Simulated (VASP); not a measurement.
# Cs3SCl (antiperovskite type (invented)) (Pm-3m) in VASP: single point with LDA

Aim: the single point of Cs3SCl (antiperovskite type (invented)) with LDA.

Everything below comes from runs of VASP 6.6.1. Logs are shortened: lines on timing, memory, paths and dates and some standing lists are left out, and cuts for length are marked.

### Step 1. The cell of the first run

Symmetry: Pm-3m, No. 221, cubic system. Conventional cell: a = 6.394 Å, b = 6.394 Å, c = 6.394 Å, α = 90.00°, β = 90.00°, γ = 90.00°. Within 4.2 Å of S (site symmetry m-3m) lie 6 Cs at 3.20 Å. Within 4.2 Å of Cs (site symmetry 4/mmm) lie 2 S at 3.20 Å.

### Step 2. Single point, LDA

INCAR reads:

```
ALGO = Normal
EDIFF = 1E-7
ENCUT = 520
ISIF = 2
ISMEAR = 0
LASPH = True
LCHARG = False
LREAL = False
LWAVE = False
NBANDS = 28
NELM = 100
PREC = Accurate
SIGMA = 0.01
```

KPOINTS reads:

```
k-points
0
Gamma
  4 4 4
```

POSCAR reads:

```
Cs3SCl
1.0
    6.3941028051      0.0000000000      0.0000000000
    0.0000000000      6.3941028051      0.0000000000
    0.0000000000      0.0000000000      6.3941028051
Cl S Cs
1 1 3
Direct
    0.0000000000      0.0000000000      0.0000000000
    0.5000000000      0.5000000000      0.5000000000
    0.5000000000      0.5000000000      0.0000000000
    0.5000000000      0.0000000000      0.5000000000
    0.0000000000      0.5000000000      0.5000000000
```

Potentials or basis: VASP PAW LDA potentials, release 64 (Cl, S, Cs_sv).

Launch:

```bash
$ cat potpaw_LDA.64/Cl/POTCAR potpaw_LDA.64/S/POTCAR potpaw_LDA.64/Cs_sv/POTCAR > POTCAR
$ mpirun -np 1 vasp_std > vasp.out
```

OUTCAR:

```text
EDIFF = 1E-7
   ENCUT = 520
   ISIF = 2
   ISMEAR = 0
   LASPH = True
   LREAL = False
   NELM = 100
   PREC = Accurate

 ion  position               nearest neighbor table
   1  0.000  0.000  0.000-
   2  0.500  0.500  0.500-
   3  0.500  0.500  0.000-
   4  0.500  0.000  0.500-
   5  0.000  0.500  0.500-

  LATTYP: Found a simple cubic cell.
 ALAT       =     6.3941028051

  Lattice vectors:

 A1 = (   6.3941028051,   0.0000000000,   0.0000000000)
 A2 = (   0.0000000000,   6.3941028051,   0.0000000000)
 A3 = (   0.0000000000,   0.0000000000,   6.3941028051)

Analysis of symmetry for initial positions (statically):
=====================================================================
 Subroutine PRICEL returns:
 Original cell was already a primitive cell.

 Routine SETGRP: Setting up the symmetry group for a
 simple cubic supercell.

 Subroutine GETGRP returns: Found 48 space group operations
 (whereof 48 operations were pure point group operations)
 out of a pool of 48 trial point group operations.

The static configuration has the point symmetry O_h .

Analysis of symmetry for dynamics (positions and initial velocities):
=====================================================================
 Subroutine PRICEL returns:
 Original cell was already a primitive cell.

 Routine SETGRP: Setting up the symmetry group for a
 simple cubic supercell.

 Subroutine GETGRP returns: Found 48 space group operations
 (whereof 48 operations were pure point group operations)
 out of a pool of 48 trial point group operations.

The dynamic configuration has the point symmetry O_h .

 Subroutine INISYM returns: Found 48 space group operations
 (whereof 48 operations are pure point group operations),
 and found     1 'primitive' translations

----------------------------------------------------------------------------------------

                                     Primitive cell

  volume of cell :     261.4200

  direct lattice vectors                    reciprocal lattice vectors
[... 72 lines left out ...]
   ISPIN  =      1    spin polarized calculation?
   LNONCOLLINEAR =      F non collinear calculations
   LSORBIT =      F    spin-orbit coupling
   LASPH  =      T    aspherical Exc in radial PAW
   ENCUT  =  520.0 eV  38.22 Ry    6.18 a.u.  11.89 11.89 11.89*2*pi/ulx,y,z
   NELM   =    100;   NELMIN=  2; NELMDL= -5     # of ELM steps
   EDIFF  = 0.1E-06   stopping-criterion for ELM
   LREAL  =      F    real-space projection
   EDIFFG = 0.1E-05   stopping-criterion for IOM
   NSW    =      0    number of steps for IOM
   IBRION =     -1    ionic relax: 0-MD 1-quasi-New 2-CG
   NFREE  =      0    steps in history (QN), initial steepest desc. (CG)
   ISIF   =      2    stress and relaxation
   ISYM   =      2    0-nonsym 1-usesym 2-fastsym
   POTIM  = 0.5000    time-step for ionic-motion
   TEBEG  =    0.0;   TEEND  =   0.0 temperature during run
   PSTRESS=    0.0 pullay stress
   NELECT =      40.0000    total number of electrons
   NUPDOWN=      -1.0000    fix difference up-down
   EMIN   =  10.00;   EMAX   =-10.00  energy-range for DOS
   EFERMI =   0.00;   METHOD = LEGACY
   ISMEAR =     0;   SIGMA  =   0.01  broadening in eV -4-tet -1-fermi 0-gaus
   EFERMI_NEDOS =   21; number of points for ismear=-14 and -15
   IALGO  =     38    algorithm
   IMIX   =      4    mixing-type and parameters
     AMIX     =   0.40;   BMIX     =  1.00
     AMIX_MAG =   1.60;   BMIX_MAG =  1.00
  volume/ion in A,a.u.               =      52.28       352.83
  Fermi-wavevector in a.u.,A,eV,Ry     =   0.875619  1.654680 10.431706  0.766709
  Thomas-Fermi vector in A             =   1.995315
   LORBIT       =      0    0 simple, 1 ext, 2 COOP (PROOUT), +10 PAW based schemes
   GGA     = CA    functional components
   LHFCALC =     F    Hartree Fock is set to
   AEXX    =    0.0000 exact exchange contribution
   IVDW    =     0    specifies the selected vdW correction
   LEPSILON=     F    determine dielectric tensor
   LRPA    =     F    only Hartree local field effects (RPA)
 non-spin polarized calculation
 Gauss-broadening in eV      SIGMA  =   0.01
  energy-cutoff  :      520.00
  volume of cell :      261.42
 maximum number of plane-waves:      7088
 NGX is ok and might be reduce to    48
   NGX = 23   NGY = 23   NGZ = 23

 number of electron      39.9999999 magnetization

 Free energy of the ion-electron system (eV)
  ---------------------------------------------------
  ext. energy  EPLUGINS =         0.00000000
  ---------------------------------------------------
  free energy    TOTEN  =       -15.74419363 eV

  energy without entropy =      -15.74419363  energy(sigma->0) =      -15.74419363

 E-fermi :   0.6697     XC(G=0):  -6.9857

 val. band max:        0.5883045352   @ k =   0.0000   0.0000   0.0000
 cond. band min:       1.3502840807   @ k =   0.0000   0.0000   0.0000
 fundamental gap:      0.7619795456
 Fermi energy:         0.6697024419

 k-point     1 :       0.0000    0.0000    0.0000
  band No.  band energies     occupation
      1     -21.3602      2.00000
      2     -21.2747      2.00000
      3     -21.2747      2.00000
      4     -13.4404      2.00000
      5      -9.6851      2.00000
      6      -8.5306      2.00000
[... 299 lines left out ...]
     27       4.8648      0.00000
     28       5.0593      0.00000

------------------------ aborting loop because EDIFF is reached ----------------------------------------

  FORCE on cell =-STRESS in cart. coord.  units (eV):
  Direction    XX          YY          ZZ          XY          YZ          ZX
  --------------------------------------------------------------------------------------
  -------------------------------------------------------------------------------------
  Total        0.1394558      0.1394558      0.1394558     -0.0000000     -0.0000000      0.0000000
  in kB        0.8546895      0.8546895      0.8546895     -0.0000000     -0.0000000      0.0000000
  external PRESSURE =       0.8546895 kB  Pullay stress =       0.0000000 kB

 VOLUME and BASIS-vectors are now :
 -----------------------------------------------------------------------------
  energy-cutoff  :      520.00
  volume of cell :      261.42
      direct lattice vectors                 reciprocal lattice vectors
     6.394102805  0.000000000  0.000000000     0.156394107  0.000000000  0.000000000
     0.000000000  6.394102805  0.000000000     0.000000000  0.156394107  0.000000000
     0.000000000  0.000000000  6.394102805     0.000000000  0.000000000  0.156394107

 POSITION                                       TOTAL-FORCE (eV/Angst)
 -----------------------------------------------------------------------------------
      0.00000      0.00000      0.00000         0.000000      0.000000      0.000000
      3.19705      3.19705      3.19705         0.000000      0.000000      0.000000
      3.19705      3.19705      0.00000         0.000000      0.000000      0.000000
      3.19705      0.00000      3.19705         0.000000      0.000000      0.000000
      0.00000      3.19705      3.19705         0.000000      0.000000      0.000000
 -----------------------------------------------------------------------------------
    total drift:                                0.000000     -0.000000     -0.000000

  FREE ENERGIE OF THE ION-ELECTRON SYSTEM (eV)
  ---------------------------------------------------
  free  energy   TOTEN  =       -15.7441936279 eV

  energy  without entropy=      -15.7441936279  energy(sigma->0) =      -15.74419363
```

OSZICAR:

```text
N       E                     dE             d eps       ncg     rms          rms(c)
DAV:   1     0.282470706218E+03    0.28247E+03   -0.15301E+04   560   0.114E+03
DAV:   2     0.137207297877E+02   -0.26875E+03   -0.26241E+03   772   0.199E+02
DAV:   3    -0.184770773174E+02   -0.32198E+02   -0.32085E+02   664   0.756E+01
DAV:   4    -0.190660769611E+02   -0.58900E+00   -0.58855E+00   700   0.124E+01
DAV:   5    -0.190741369753E+02   -0.80600E-02   -0.80580E-02   720   0.140E+00    0.562E+00
DAV:   6    -0.162207327772E+02    0.28534E+01   -0.62907E+00   636   0.753E+00    0.436E+00
DAV:   7    -0.158246201846E+02    0.39611E+00   -0.20221E+00   744   0.399E+00    0.231E+00
DAV:   8    -0.157636278440E+02    0.60992E-01   -0.20004E-01   632   0.159E+00    0.614E-01
DAV:   9    -0.157413905250E+02    0.22237E-01   -0.78317E-02   704   0.971E-01    0.516E-01
DAV:  10    -0.157440972355E+02   -0.27067E-02   -0.12888E-02   676   0.319E-01    0.282E-01
DAV:  11    -0.157441402116E+02   -0.42976E-04   -0.68749E-03   624   0.244E-01    0.664E-02
DAV:  12    -0.157441818493E+02   -0.41638E-04   -0.41687E-04   688   0.686E-02    0.532E-02
DAV:  13    -0.157441991371E+02   -0.17288E-04   -0.23377E-05   632   0.201E-02    0.146E-02
DAV:  14    -0.157441937989E+02    0.53382E-05   -0.22196E-05   712   0.136E-02    0.535E-03
DAV:  15    -0.157441947284E+02   -0.92948E-06   -0.20945E-05   684   0.110E-02    0.410E-03
DAV:  16    -0.157441935975E+02    0.11309E-05   -0.77342E-06   668   0.737E-03    0.420E-03
DAV:  17    -0.157441936279E+02   -0.30353E-07   -0.34980E-07   612   0.199E-03
   1 F= -.15744194E+02 E0= -.15744194E+02  d E =-.444291E-32
```

It took 1.8 min on 1 thread of AMD EPYC 7R43 (Zen 3), shared host; peak memory 0.24 GiB.

What came out:

```yaml
Free_energy: -15.7442 eV
Pressure: 0.1 GPa
Band_gap_on_the_k_mesh: 0.76 eV, direct
```

Caveat: spin-orbit coupling is left out, which moves the levels of the heavy elements. As with any semilocal functional, this LDA gap is likely too small.
